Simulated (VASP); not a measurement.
# LuAs in VASP: a series of runs

Runs on LuAs. Level: PBE+D3(BJ). Tasks: single point.

Everything below comes from runs of VASP 6.6.1. Logs are shortened: lines on timing, memory, paths and dates and some standing lists are left out, and cuts for length are marked.

## 1. The structure

The cell holds a slab with vacuum, 2 atoms: a = 3.855 Å, b = 3.855 Å, c = 28.000 Å, α = 90.00°, β = 90.00°, γ = 90.00°.

The cell was built by a generator and needn't be a form met in nature.

## 2. Single point, PBE+D3(BJ)

The input, INCAR:

```
  PREC = Accurate
  ENCUT = 520
  EDIFF = 1E-7
  ISMEAR = 0
  SIGMA = 0.01
  LREAL = F
  LASPH = T
  NELM = 100
  ALGO = Normal
  ISIF = 2
  LWAVE = F
  LCHARG = F
  LDIPOL = T
  IDIPOL = 3
  DIPOL = 0.5 0.5 0.500
  GGA = PE
  IVDW = 12
  NBANDS = 22
```

The input, KPOINTS:

```
regular mesh
0
Gamma
  10 10 1
```

The input, POSCAR:

```
LuAs
1.0
    3.8554890496      0.0000000000      0.0000000000
    0.0000000000      3.8554890496      0.0000000000
    0.0000000000      0.0000000000     28.0000000000
Lu As
1 1
Direct
    0.0000000000      0.0000000000      0.4999853794
    0.5000000000      0.5000000000      0.5000146206
```

Potentials or basis: VASP PAW PBE potentials, release 64 (Lu, As).

Command:

```console
> cat potpaw_PBE.64/Lu/POTCAR potpaw_PBE.64/As/POTCAR > POTCAR
> mpirun -np 1 vasp_std > vasp.out
```

OUTCAR:

```text
PREC = Accurate
   ENCUT = 520
   EDIFF = 1E-7
   ISMEAR = 0
   LREAL = F
   LASPH = T
   NELM = 100
   ISIF = 2
   GGA = PE
   IVDW = 12
 IVDW          = 12

 ion  position               nearest neighbor table
   1  0.000  0.000  0.500-   2 2.73   2 2.73   2 2.73   2 2.73
   2  0.500  0.500  0.500-   1 2.73   1 2.73   1 2.73   1 2.73

  LATTYP: Found a simple tetragonal cell.
 ALAT       =     3.8554890496
 C/A-ratio  =     7.2623731101

  Lattice vectors:

 A1 = (   3.8554890496,   0.0000000000,   0.0000000000)
 A2 = (   0.0000000000,   3.8554890496,   0.0000000000)
 A3 = (   0.0000000000,   0.0000000000,  28.0000000000)

Analysis of symmetry for initial positions (statically):
=====================================================================
 Subroutine PRICEL returns:
 Original cell was already a primitive cell.

 Routine SETGRP: Setting up the symmetry group for a
 simple tetragonal supercell.

 Subroutine GETGRP returns: Found  8 space group operations
 (whereof  8 operations were pure point group operations)
 out of a pool of 16 trial point group operations.

The static configuration has the point symmetry C_4v.

Analysis of symmetry for dynamics (positions and initial velocities):
=====================================================================
 Subroutine PRICEL returns:
 Original cell was already a primitive cell.

 Routine SETGRP: Setting up the symmetry group for a
 simple tetragonal supercell.

 Subroutine GETGRP returns: Found  8 space group operations
 (whereof  8 operations were pure point group operations)
 out of a pool of 16 trial point group operations.

The dynamic configuration has the point symmetry C_4v.

 Subroutine INISYM returns: Found  8 space group operations
 (whereof  8 operations are pure point group operations),
 and found     1 'primitive' translations

----------------------------------------------------------------------------------------

                                     Primitive cell

  volume of cell :     416.2143

  direct lattice vectors                    reciprocal lattice vectors
     3.855489050  0.000000000  0.000000000     0.259370468  0.000000000  0.000000000
     0.000000000  3.855489050  0.000000000     0.000000000  0.259370468  0.000000000
     0.000000000  0.000000000 28.000000000     0.000000000  0.000000000  0.035714286

  length of vectors
     3.855489050  3.855489050 28.000000000     0.259370468  0.259370468  0.035714286

  position of ions in fractional coordinates (direct lattice)
     0.000000000  0.000000000  0.499985379
     0.500000000  0.500000000  0.500014621

  ion indices of the primitive-cell ions
   primitive index   ion index
                 1           1
                 2           2

----------------------------------------------------------------------------------------

 KPOINTS: regular mesh

Automatic generation of k-mesh.
 Grid dimensions read from file:
 generate k-points for:   10   10    1

 Generating k-lattice:

  Cartesian coordinates                     Fractional coordinates (reciprocal lattice)
     0.025937047  0.000000000  0.000000000     0.100000000  0.000000000  0.000000000
     0.000000000  0.025937047  0.000000000     0.000000000  0.100000000  0.000000000
     0.000000000  0.000000000  0.035714286     0.000000000  0.000000000  1.000000000

  Length of vectors
     0.025937047  0.025937047  0.035714286

  Shift w.r.t. Gamma in fractional coordinates (k-lattice)
     0.000000000  0.000000000  0.000000000

 Subroutine IBZKPT returns following result:
 ===========================================

 Found     21 irreducible k-points:

 Following reciprocal coordinates:
            Coordinates               Weight
  0.000000  0.000000  0.000000      1.000000
  0.100000  0.000000  0.000000      4.000000
  0.200000  0.000000  0.000000      4.000000
  0.300000  0.000000  0.000000      4.000000
  0.400000  0.000000  0.000000      4.000000
  0.500000  0.000000  0.000000      2.000000
[... 13 lines left out ...]
  0.500000  0.400000  0.000000      4.000000
  0.500000  0.500000  0.000000      1.000000
   k-points           NKPTS =     21   k-points in BZ     NKDIM =     21   number of bands    NBANDS=     22
   number of dos      NEDOS =    301   number of ions     NIONS =      2
   total plane-waves  NPLWV = 189000
   dimension x,y,z NGX =    30 NGY =   30 NGZ =  210
   dimension x,y,z NGXF=    60 NGYF=   60 NGZF=  420
   ions per type =               1   1
   NGX,Y,Z   is equivalent  to a cutoff of  12.94, 12.94, 12.47 a.u.
   NGXF,Y,Z  is equivalent  to a cutoff of  25.87, 25.87, 24.94 a.u.
 SYSTEM =  unknown system
   PREC   = accura    normal or accurate (medium, high low for compatibility)
   ISTART =      0    job   : 0-new  1-cont  2-samecut
   ICHARG =      2    charge: 1-file 2-atom 10-const
   ISPIN  =      1    spin polarized calculation?
   LNONCOLLINEAR =      F non collinear calculations
   LSORBIT =      F    spin-orbit coupling
   LASPH  =      T    aspherical Exc in radial PAW
   ENCUT  =  520.0 eV  38.22 Ry    6.18 a.u.   7.17  7.17 52.06*2*pi/ulx,y,z
   NELM   =    100;   NELMIN=  2; NELMDL= -5     # of ELM steps
   EDIFF  = 0.1E-06   stopping-criterion for ELM
   LREAL  =      F    real-space projection
   EDIFFG = 0.1E-05   stopping-criterion for IOM
   NSW    =      0    number of steps for IOM
   IBRION =     -1    ionic relax: 0-MD 1-quasi-New 2-CG
   NFREE  =      0    steps in history (QN), initial steepest desc. (CG)
   ISIF   =      2    stress and relaxation
   ISYM   =      2    0-nonsym 1-usesym 2-fastsym
   POTIM  = 0.5000    time-step for ionic-motion
   TEBEG  =    0.0;   TEEND  =   0.0 temperature during run
   PSTRESS=    0.0 pullay stress
   NELECT =      30.0000    total number of electrons
   NUPDOWN=      -1.0000    fix difference up-down
   EMIN   =  10.00;   EMAX   =-10.00  energy-range for DOS
   EFERMI =   0.00;   METHOD = LEGACY
   ISMEAR =     0;   SIGMA  =   0.01  broadening in eV -4-tet -1-fermi 0-gaus
   EFERMI_NEDOS =   21; number of points for ismear=-14 and -15
   IALGO  =     38    algorithm
   IMIX   =      4    mixing-type and parameters
     AMIX     =   0.40;   BMIX     =  1.00
     AMIX_MAG =   1.60;   BMIX_MAG =  1.00
  volume/ion in A,a.u.               =     208.11      1404.38
  Fermi-wavevector in a.u.,A,eV,Ry     =   0.681307  1.287484  6.315544  0.464179
  Thomas-Fermi vector in A             =   1.760051
   LORBIT       =      0    0 simple, 1 ext, 2 COOP (PROOUT), +10 PAW based schemes
   GGA     = PE    functional components
   LHFCALC =     F    Hartree Fock is set to
   AEXX    =    0.0000 exact exchange contribution
   IVDW    =    12    specifies the selected vdW correction
   LEPSILON=     F    determine dielectric tensor
   LRPA    =     F    only Hartree local field effects (RPA)
 non-spin polarized calculation
 Gauss-broadening in eV      SIGMA  =   0.01
  energy-cutoff  :      520.00
  volume of cell :      416.21
 maximum number of plane-waves:     11276
 NGX is ok and might be reduce to    30
   NGX = 15   NGY = 15   NGZ =105

 number of electron      30.0000016 magnetization

 dipolmoment           0.000000      0.000000      0.000237 electrons x Angstroem

 Free energy of the ion-electron system (eV)
  ---------------------------------------------------
  ext. energy  EPLUGINS =         0.00000000
  ---------------------------------------------------
  free energy    TOTEN  =       -10.38799755 eV

  energy without entropy =      -10.38788471  energy(sigma->0) =      -10.38794113

 E-fermi :  -2.3456     XC(G=0):  -1.7163

 val. band max:       -2.3455941670   @ k =   0.0000   0.0000   0.0000
 cond. band min:      -2.3455941669   @ k =   0.0000   0.0000   0.0000
 fundamental gap:      0.0000000001
 Fermi energy:        -2.3455941670

 k-point     1 :       0.0000    0.0000    0.0000
  band No.  band energies     occupation
      1     -59.4100      2.00000
      2     -30.4131      2.00000
      3     -29.8986      2.00000
      4     -29.8986      2.00000
      5     -13.4713      2.00000
      6      -8.1935      2.00000
[... 14 lines left out ...]
     21       0.4717      0.00000
     22       0.7587      0.00000

 k-point     2 :       0.1000    0.0000    0.0000
  band No.  band energies     occupation
      1     -59.4098      2.00000
      2     -30.4123      2.00000
      3     -29.9094      2.00000
      4     -29.8968      2.00000
      5     -13.3780      2.00000
      6      -8.1915      2.00000
[... 14 lines left out ...]
     21       0.7927      0.00000
     22       0.8557      0.00000

 k-point     3 :       0.2000    0.0000    0.0000
  band No.  band energies     occupation
      1     -59.4092      2.00000
      2     -30.4102      2.00000
      3     -29.9375      2.00000
      4     -29.8922      2.00000
      5     -13.1166      2.00000
      6      -8.1862      2.00000
[... 14 lines left out ...]
     21       1.1305      0.00000
     22       1.4391      0.00000

 k-point     4 :       0.3000    0.0000    0.0000
  band No.  band energies     occupation
      1     -59.4086      2.00000
      2     -30.4076      2.00000
      3     -29.9719      2.00000
      4     -29.8865      2.00000
      5     -12.7485      2.00000
      6      -8.1795      2.00000
[... 14 lines left out ...]
     21       1.5508      0.00000
     22       1.8867      0.00000

 k-point     5 :       0.4000    0.0000    0.0000
  band No.  band energies     occupation
      1     -59.4081      2.00000
      2     -30.4056      2.00000
      3     -29.9995      2.00000
      4     -29.8819      2.00000
      5     -12.3960      2.00000
      6      -8.1741      2.00000
[... 342 lines left out ...]
 k-point    19 :       0.4000    0.4000    0.0000
  band No.  band energies     occupation
      1     -59.4059      2.00000
      2     -30.3990      2.00000
      3     -29.9789      2.00000
      4     -29.9776      2.00000
      5     -12.4883      2.00000
      6      -8.1685      2.00000
[... 14 lines left out ...]
     21       2.4890      0.00000
     22       3.2084      0.00000

 k-point    20 :       0.5000    0.4000    0.0000
  band No.  band energies     occupation
      1     -59.4057      2.00000
      2     -30.3983      2.00000
      3     -29.9883      2.00000
      4     -29.9760      2.00000
      5     -12.5008      2.00000
      6      -8.1693      2.00000
[... 14 lines left out ...]
     21       2.7759      0.00000
     22       3.1664      0.00000

 k-point    21 :       0.5000    0.5000    0.0000
  band No.  band energies     occupation
      1     -59.4055      2.00000
      2     -30.3977      2.00000
      3     -29.9860      2.00000
      4     -29.9860      2.00000
      5     -12.5277      2.00000
      6      -8.1710      2.00000
[... 14 lines left out ...]
     21       3.0617      0.00000
     22       3.0840      0.00000

------------------------ aborting loop because EDIFF is reached ----------------------------------------

 vacuum level on the upper side and lower side of the slab       (xc-potential included)        -0.005        -0.008

 Edisp (eV)   -0.30922

 E8    (eV) :    -0.1554

  FORCE on cell =-STRESS in cart. coord.  units (eV):
  Direction    XX          YY          ZZ          XY          YZ          ZX
  --------------------------------------------------------------------------------------
  -------------------------------------------------------------------------------------
  Total       0.13408     0.13408    -0.01108     0.00000     0.00000    -0.00000
  in kB       0.51613     0.51613    -0.04265     0.00000     0.00000    -0.00000
  external pressure =        0.33 kB  Pullay stress =        0.00 kB

 VOLUME and BASIS-vectors are now :
 -----------------------------------------------------------------------------
  energy-cutoff  :      520.00
  volume of cell :      416.21
      direct lattice vectors                 reciprocal lattice vectors
     3.855489050  0.000000000  0.000000000     0.259370468  0.000000000  0.000000000
     0.000000000  3.855489050  0.000000000     0.000000000  0.259370468  0.000000000
     0.000000000  0.000000000 28.000000000     0.000000000  0.000000000  0.035714286

 POSITION                                       TOTAL-FORCE (eV/Angst)
 -----------------------------------------------------------------------------------
      0.00000      0.00000     13.99959         0.000000      0.000000      0.000936
      1.92774      1.92774     14.00041        -0.000000      0.000000     -0.000936
 -----------------------------------------------------------------------------------
    total drift:                               -0.000000     -0.000000      0.000050

  FREE ENERGIE OF THE ION-ELECTRON SYSTEM (eV)
  ---------------------------------------------------
  free  energy   TOTEN  =       -10.6972161849 eV

  energy  without entropy=      -10.6971033469  energy(sigma->0) =      -10.69715977

 vacuum level on the upper side and lower side of the slab         0.842         0.839
```

Wall time 3.6 min (1 thread of AMD EPYC 9R45 (Zen 5), shared host); peak memory 0.54 GiB.

What came out:

```
Free energy                : -10.6972 eV
Band gap on the k mesh     : none (metal or under the smearing width)
Dispersion energy per atom : -0.155 eV
```

The run has no spin-orbit coupling, so splittings on Lu are missing.

## 3. Single point, PBE+D3(BJ)

This run uses another cell than the first one, of 227.40 Å³/atom, 1.093 times its volume.

The input, INCAR:

```
PREC     = Accurate       # precision mode
ENCUT    = 520            # plane-wave cutoff, eV
EDIFF    = 1E-7           # SCF threshold, eV
ISMEAR   = 0              # smearing method
SIGMA    = 0.01           # smearing width, eV
LREAL    = F              # projectors in reciprocal space
LASPH    = T              # aspherical terms in the spheres
NELM     = 80             # most SCF steps
ALGO     = Fast           # electronic algorithm
ISIF     = 2              # what is computed and relaxed
LWAVE    = F              # write WAVECAR
LCHARG   = F              # write CHGCAR
LDIPOL   = T            
IDIPOL   = 3            
DIPOL    = 0.5 0.5 0.500
GGA      = PE             # functional
IVDW     = 12             # dispersion correction
NBANDS   = 22             # bands
```

KPOINTS is that of step 2.

The input, POSCAR:

```
LuAs
1.0
    4.0302750000      0.0000000000      0.0000000000
    0.0000000000      4.0302750000      0.0000000000
    0.0000000000      0.0000000000     28.0000000000
Lu As
1 1
Direct
    0.0000000000      0.0000000000      0.5035714286
    0.5000000000      0.5000000000      0.4964285714
```

Potentials or basis: VASP PAW PBE potentials, release 64 (Lu, As).

Command:

```console
> cat potpaw_PBE.64/Lu/POTCAR potpaw_PBE.64/As/POTCAR > POTCAR
> mpirun -np 1 vasp_std > vasp.out
```

Wall time 5.9 min (1 thread of AMD EPYC 9R45 (Zen 5), shared host); peak memory 0.56 GiB.

The run converged. Its results:

* Free energy: -10.5027 eV
* Largest force: 0.324 eV/Å
* Band gap on the k mesh: 0.12 eV, direct
* Dispersion energy per atom: -0.141 eV

Forces on the atoms (eV/Å):
```
Lu   0.000  0.000 -0.324
As   0.000  0.000  0.324
```

Levels at points of the mesh, in eV from the valence-band top:
| k point | band 13 | band 14 | band 15 | band 16 | band 17 | band 18 |
| --- | --- | --- | --- | --- | --- | --- |
| (0.00, 0.00, 0.00) | -1.72 | 0.00 | 0.00 | 0.12 | 0.36 | 2.51 |
| (0.50, 0.00, 0.00) | -4.20 | -1.81 | -1.62 | 1.40 | 2.61 | 2.85 |
| (0.50, 0.50, 0.00) | -2.15 | -2.15 | -0.16 | 1.04 | 1.04 | 1.22 |

Caveat: spin-orbit coupling is left out, which moves the levels of the heavy elements.
